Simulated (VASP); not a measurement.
These are MS2 meta-GGA, VASP's PBE PAW potentials (set 64) (plane waves; VASP 6.6.1) values and carry that method's errors.

A VASP calculation is set up with these files.

POSCAR:
```
MoSe2
1
    1.6423695922    -2.8446679975    -0.0000000000
    1.6423695922     2.8446679975    -0.0000000000
   -0.0000000000     0.0000000000    13.7884334725
Mo Se
2 4
Direct
  0.3333330000   0.6666670000   0.2500000000
  0.6666670000   0.3333330000   0.7500000000
  0.3333330000   0.6666670000   0.8710043621
  0.6666670000   0.3333330000   0.3710043621
  0.6666670000   0.3333330000   0.1289956379
  0.3333330000   0.6666670000   0.6289956379
```

### INCAR
```
SYSTEM = MoSe2
PREC = Accurate
ENCUT = 520
EDIFF = 1E-6
NELM = 100
ALGO = Normal
LREAL = .FALSE.
LASPH = .TRUE.
ISMEAR = 0
SIGMA = 0.05
METAGGA = MS2
LMIXTAU = .TRUE.
LMAXMIX = 4
LWAVE = .FALSE.
LCHARG = .FALSE.
IBRION = 2
ISIF = 3
NSW = 60
EDIFFG = -0.02
```

**KPOINTS**
```
Automatic mesh
0
Gamma
7 7 2
0 0 0
```

POTCAR, in this order: Mo_sv Se (PBE.64 set). Program: vasp_std.

The run wrote:

**OUTCAR**
```
 ion  position               nearest neighbor table
   1  0.333  0.667  0.250-   4 2.53   5 2.53   4 2.53   5 2.53   4 2.53   5 2.53
   2  0.667  0.333  0.750-   3 2.53   6 2.53   3 2.53   6 2.53   3 2.53   6 2.53
   3  0.333  0.667  0.871-   2 2.53   2 2.53   2 2.53
   4  0.667  0.333  0.371-   1 2.53   1 2.53   1 2.53
   5  0.667  0.333  0.129-   1 2.53   1 2.53   1 2.53
   6  0.333  0.667  0.629-   2 2.53   2 2.53   2 2.53
  LATTYP: Found a hexagonal cell.
 ALAT       =     3.2847395473
 C/A-ratio  =     4.1977250476
 Subroutine PRICEL returns:
 Original cell was already a primitive cell.
 Subroutine GETGRP returns: Found 24 space group operations
The static configuration has the point symmetry D_3d.
 The point group associated with its full space group is D_6h.
The dynamic configuration has the point symmetry D_3d.
 Subroutine INISYM returns: Found 24 space group operations
 Subroutine IBZKPT returns following result:
 Found     16 irreducible k-points:

 Following reciprocal coordinates:
            Coordinates               Weight
  0.000000  0.000000  0.000000      1.000000
  0.142857  0.000000  0.000000      6.000000
  0.285714  0.000000  0.000000      6.000000
...
```

OSZICAR:
```
       N       E                     dE             d eps       ncg     rms          rms(c)
DAV:   1     0.365711018359E+03    0.36571E+03   -0.27072E+04  1128   0.145E+03
DAV:   2    -0.724677556030E+02   -0.43818E+03   -0.43016E+03  1214   0.372E+02
DAV:   3    -0.954720823153E+02   -0.23004E+02   -0.22861E+02  1245   0.734E+01
DAV:   4    -0.959568035773E+02   -0.48472E+00   -0.48246E+00  1235   0.984E+00
DAV:   5    -0.959676793220E+02   -0.10876E-01   -0.10870E-01  1272   0.132E+00    0.421E+01
DAV:   6    -0.731324753880E+02    0.22835E+02   -0.21366E+01   992   0.432E+01    0.712E+00
DAV:   7    -0.520782466004E+02    0.21054E+02   -0.16470E+01   999   0.271E+01    0.480E+00
DAV:   8    -0.616530914926E+02   -0.95748E+01   -0.84233E+00   992   0.232E+01    0.357E+00
DAV:   9    -0.489671678247E+02    0.12686E+02   -0.61786E+00   992   0.223E+01    0.136E+00
DAV:  10    -0.428105777808E+02    0.61566E+01   -0.65666E+00   992   0.212E+01    0.155E+00
DAV:  11    -0.427289692139E+02    0.81609E-01   -0.77487E-02  1282   0.217E+00    0.144E+00
DAV:  12    -0.428644687569E+02   -0.13550E+00   -0.17433E-01  1027   0.426E+00    0.142E+00
DAV:  13    -0.432861455706E+02   -0.42168E+00   -0.39101E-01  1020   0.537E+00    0.907E-01
DAV:  14    -0.423061533882E+02    0.97999E+00   -0.33021E+00  1020   0.136E+01    0.157E+00
DAV:  15    -0.429310090853E+02   -0.62486E+00   -0.91086E-01  1013   0.660E+00    0.125E+00
DAV:  16    -0.429339616309E+02   -0.29525E-02   -0.42272E-02  1146   0.168E+00    0.106E+00
DAV:  17    -0.431122509667E+02   -0.17829E+00   -0.15950E-01  1034   0.355E+00    0.921E-01
DAV:  18    -0.428747681353E+02    0.23748E+00   -0.36598E-01  1006   0.502E+00    0.799E-01
DAV:  19    -0.423355336268E+02    0.53923E+00   -0.84946E-01   992   0.618E+00    0.351E-01
DAV:  20    -0.423470617080E+02   -0.11528E-01   -0.12861E-02  1139   0.675E-01    0.378E-01
DAV:  21    -0.423479649826E+02   -0.90327E-03   -0.34870E-04  1341   0.928E-02    0.383E-01
DAV:  22    -0.423457814922E+02    0.21835E-02   -0.42696E-03  1104   0.418E-01    0.313E-01
DAV:  23    -0.423214667272E+02    0.24315E-01   -0.32714E-02  1013   0.102E+00    0.425E-01
DAV:  24    -0.423380208446E+02   -0.16554E-01   -0.18995E-02  1112   0.825E-01    0.470E-01
DAV:  25    -0.423398471027E+02   -0.18263E-02   -0.10752E-02  1105   0.477E-01    0.277E-01
DAV:  26    -0.423390374801E+02    0.80962E-03   -0.59246E-03  1118   0.384E-01    0.290E-01
DAV:  27    -0.423398112500E+02   -0.77377E-03   -0.13339E-03  1132   0.272E-01    0.174E-01
DAV:  28    -0.423399992000E+02   -0.18795E-03   -0.85288E-04  1076   0.180E-01    0.147E-01
DAV:  29    -0.423400015274E+02   -0.23274E-05   -0.10241E-04  1219   0.607E-02    0.108E-01
DAV:  30    -0.423400302695E+02   -0.28742E-04   -0.37646E-05   983   0.385E-02    0.931E-02
DAV:  31    -0.423399539253E+02    0.76344E-04   -0.12715E-04  1138   0.495E-02    0.810E-02
DAV:  32    -0.423399437307E+02    0.10195E-04   -0.11473E-04  1153   0.642E-02    0.691E-02
DAV:  33    -0.423399469576E+02   -0.32269E-05   -0.17747E-05  1126   0.247E-02    0.590E-02
DAV:  34    -0.423399369407E+02    0.10017E-04   -0.79386E-06  1018   0.142E-02    0.528E-02
DAV:  35    -0.423399379591E+02   -0.10185E-05   -0.15004E-05  1025   0.266E-02    0.275E-02
DAV:  36    -0.423399322281E+02    0.57310E-05   -0.22360E-05  1004   0.268E-02    0.122E-02
DAV:  37    -0.423399325061E+02   -0.27799E-06   -0.16005E-05  1026   0.208E-02    0.619E-03
DAV:  38    -0.423399308051E+02    0.17011E-05   -0.71521E-06  1025   0.152E-02    0.305E-03
DAV:  39    -0.423399313664E+02   -0.56133E-06   -0.18337E-06   700   0.825E-03
   1 F= -.42339931E+02 E0= -.42339931E+02  d E =-.423399E+02
       N       E                     dE             d eps       ncg     rms          rms(c)
DAV:   1    -0.423463523939E+02   -0.64216E-02   -0.22329E-01  1008   0.345E+00    0.755E-01
DAV:   2    -0.423415833651E+02    0.47690E-02   -0.52649E-02  1165   0.124E+00    0.275E-01
DAV:   3    -0.423396469292E+02    0.19364E-02   -0.13856E-02  1144   0.509E-01    0.166E-01
DAV:   4    -0.423395267277E+02    0.12020E-03   -0.21251E-03  1200   0.288E-01    0.476E-02
DAV:   5    -0.423397267434E+02   -0.20002E-03   -0.22525E-04  1158   0.116E-01    0.265E-02
DAV:   6    -0.423397772212E+02   -0.50478E-04   -0.87896E-05  1055   0.845E-02    0.123E-02
DAV:   7    -0.423398234083E+02   -0.46187E-04   -0.55165E-05  1119   0.616E-02    0.513E-03
DAV:   8    -0.423398165051E+02    0.69032E-05   -0.70303E-06  1132   0.245E-02    0.334E-03
DAV:   9    -0.423398227468E+02   -0.62418E-05   -0.22478E-06   768   0.128E-02    0.225E-03
DAV:  10    -0.423398209678E+02    0.17790E-05   -0.12156E-06   731   0.818E-03    0.603E-04
DAV:  11    -0.423398224372E+02   -0.14694E-05   -0.10608E-07   573   0.246E-03    0.308E-04
DAV:  12    -0.423398211975E+02    0.12397E-05   -0.62186E-08   559   0.179E-03    0.188E-04
DAV:  13    -0.423398221907E+02   -0.99317E-06   -0.26120E-08   559   0.116E-03
   2 F= -.42339822E+02 E0= -.42339822E+02  d E =0.109176E-03
       N       E                     dE             d eps       ncg     rms          rms(c)
DAV:   1    -0.423422865498E+02   -0.24654E-02   -0.60549E-02  1008   0.180E+00    0.392E-01
DAV:   2    -0.423409935838E+02    0.12930E-02   -0.14919E-02  1158   0.659E-01    0.146E-01
DAV:   3    -0.423404397528E+02    0.55383E-03   -0.39401E-03  1145   0.269E-01    0.871E-02
DAV:   4    -0.423404070349E+02    0.32718E-04   -0.56968E-04  1177   0.149E-01    0.250E-02
DAV:   5    -0.423404505476E+02   -0.43513E-04   -0.65885E-05  1175   0.613E-02    0.134E-02
DAV:   6    -0.423404673862E+02   -0.16839E-04   -0.24929E-05  1055   0.446E-02    0.678E-03
DAV:   7    -0.423404680294E+02   -0.64322E-06   -0.14987E-05  1090   0.321E-02    0.260E-03
DAV:   8    -0.423404734992E+02   -0.54698E-05   -0.16809E-06   731   0.123E-02    0.170E-03
DAV:   9    -0.423404701560E+02    0.33432E-05   -0.81580E-07   608   0.751E-03    0.128E-03
DAV:  10    -0.423404722433E+02   -0.20873E-05   -0.29684E-07   566   0.411E-03    0.347E-04
DAV:  11    -0.423404719968E+02    0.24648E-06   -0.47901E-08   559   0.152E-03
   3 F= -.42340472E+02 E0= -.42340472E+02  d E =-.540630E-03
       N       E                     dE             d eps       ncg     rms          rms(c)
DAV:   1    -0.423434461505E+02   -0.29739E-02   -0.93044E-02  1006   0.232E+00    0.495E-01
DAV:   2    -0.423411256783E+02    0.23205E-02   -0.13660E-02  1126   0.761E-01    0.136E-01
DAV:   3    -0.423404302462E+02    0.69543E-03   -0.36738E-03  1256   0.257E-01    0.748E-02
DAV:   4    -0.423404549659E+02   -0.24720E-04   -0.81647E-04  1205   0.164E-01    0.546E-02
DAV:   5    -0.423405826271E+02   -0.12766E-03   -0.11855E-04  1085   0.790E-02    0.264E-02
DAV:   6    -0.423406214716E+02   -0.38845E-04   -0.67106E-05  1006   0.710E-02    0.811E-03
DAV:   7    -0.423406294713E+02   -0.79997E-05   -0.19464E-05  1111   0.374E-02    0.539E-03
DAV:   8    -0.423406322248E+02   -0.27535E-05   -0.40193E-07   643   0.480E-03    0.391E-03
DAV:   9    -0.423406337264E+02   -0.15016E-05   -0.45918E-06   955   0.167E-02    0.114E-03
DAV:  10    -0.423406367299E+02   -0.30035E-05   -0.23658E-07   517   0.410E-03    0.712E-04
DAV:  11    -0.423406337915E+02    0.29384E-05   -0.16936E-07   503   0.383E-03    0.842E-04
DAV:  12    -0.423406361443E+02   -0.23528E-05   -0.96253E-08   517   0.281E-03    0.188E-04
DAV:  13    -0.423406354753E+02    0.66899E-06   -0.11668E-08   510   0.846E-04
   4 F= -.42340635E+02 E0= -.42340635E+02  d E =-.163478E-03
```

**OUTCAR**
```
------------------------ aborting loop because EDIFF is reached ----------------------------------------
  FORCE on cell =-STRESS in cart. coord.  units (eV):
  Direction    XX          YY          ZZ          XY          YZ          ZX
  --------------------------------------------------------------------------------------
  Total       -0.0541077     -0.0541078      0.0329007      0.0000000     -0.0000000     -0.0000000
  in kB       -0.6720572     -0.6720574      0.4086506      0.0000000     -0.0000000     -0.0000000
  external PRESSURE =      -0.3118214 kB  Pullay stress =       0.0000000 kB
  volume of cell :      128.99
      direct lattice vectors                 reciprocal lattice vectors
     1.644703213 -2.848709949 -0.000000000     0.304006216 -0.175518045 -0.000000000
     1.644703213  2.848709949  0.000000000     0.304006216  0.175518045  0.000000000
     0.000000000 -0.000000000 13.765688150     0.000000000 -0.000000000  0.072644389
 POSITION                                       TOTAL-FORCE (eV/Angst)
 -----------------------------------------------------------------------------------
      1.64470      0.94957      3.44142         0.000000     -0.000000      0.000000
      1.64470     -0.94957     10.32427        -0.000000      0.000000      0.000000
      1.64470      0.94957     11.98736         0.000000      0.000000     -0.009061
      1.64470     -0.94957      5.10452         0.000000     -0.000000     -0.009061
      1.64470     -0.94957      1.77833         0.000000     -0.000000      0.009061
      1.64470      0.94957      8.66117         0.000000      0.000000      0.009061
 -----------------------------------------------------------------------------------
    total drift:                                0.000217      0.001553     -0.000030
  FREE ENERGIE OF THE ION-ELECTRON SYSTEM (eV)
  ---------------------------------------------------
  free  energy   TOTEN  =       -42.3406354753 eV

  energy  without entropy=      -42.3406354753  energy(sigma->0) =      -42.34063548

 reached required accuracy - stopping structural energy minimisation
```
(Selected blocks of OUTCAR.)

**CONTCAR**
```
MoSe2
   1.00000000000000
     1.6447032129955850   -2.8487099490700873   -0.0000000000000000
     1.6447032129955850    2.8487099490700873    0.0000000000000000
     0.0000000000000000   -0.0000000000000000   13.7656881496599421
  Mo              Se
     2     4
Direct
     0.3333330000000032    0.6666669999999968    0.2500000000000000
     0.6666669999999968    0.3333330000000032    0.7500000000000000
     0.3333330000000032    0.6666669999999968    0.8708145469408624
     0.6666669999999968    0.3333330000000032    0.3708145469408623
     0.6666669999999968    0.3333330000000032    0.1291854530591376
     0.3333330000000032    0.6666669999999968    0.6291854530591376
```

OUTCAR:
```
 val. band max:        5.3258635419   @ k =   0.0000   0.0000   0.0000

 cond. band min:       6.7496815603   @ k =   0.1429   0.1429   0.0000


 Fermi energy:         5.6928025624

 k-point     1 :       0.0000    0.0000    0.0000
  band No.  band energies     occupation
      1     -56.9706      2.00000
      2     -56.9705      2.00000
      3     -30.4963      2.00000
      4     -30.4963      2.00000
      5     -30.3557      2.00000
      6     -30.3557      2.00000
      7     -30.3557      2.00000
      8     -30.3557      2.00000
      9      -9.4072      2.00000
     10      -9.2754      2.00000
     11      -8.4070      2.00000
     12      -8.2037      2.00000
     13      -0.7673      2.00000
     14      -0.0992      2.00000
     15       2.4437      2.00000
     16       3.0000      2.00000
     17       3.0001      2.00000
     18       3.0061      2.00000
     19       3.0061      2.00000
     20       4.0510      2.00000
     21       4.0511      2.00000
     22       4.0692      2.00000
     23       4.0693      2.00000
     24       4.1317      2.00000
     25       4.5256      2.00000
     26       5.3259      2.00000
     27       8.2690      0.00000
     28       8.2690      0.00000
     29       8.2976      0.00000
     30       8.2976      0.00000
     31       8.4179      0.00000

 k-point     2 :       0.1429    0.0000    0.0000
  band No.  band energies     occupation
      1     -56.9661      2.00000
      2     -56.9661      2.00000
      3     -30.4858      2.00000
      4     -30.4857      2.00000
      5     -30.4058      2.00000
      6     -30.4058      2.00000
      7     -30.3672      2.00000
      8     -30.3672      2.00000
      9      -9.1246      2.00000
     10      -8.9961      2.00000
     11      -8.2445      2.00000
     12      -8.0566      2.00000
     13      -0.4309      2.00000
     14       0.2282      2.00000
     15       2.0912      2.00000
     16       2.3171      2.00000
     17       2.3404      2.00000
...
```

The compound is MoSe2 in the 2H layered structure. This run relaxes it. Symmetry was kept, so distortions that lower it aren't found. The start is the result of an earlier pass.
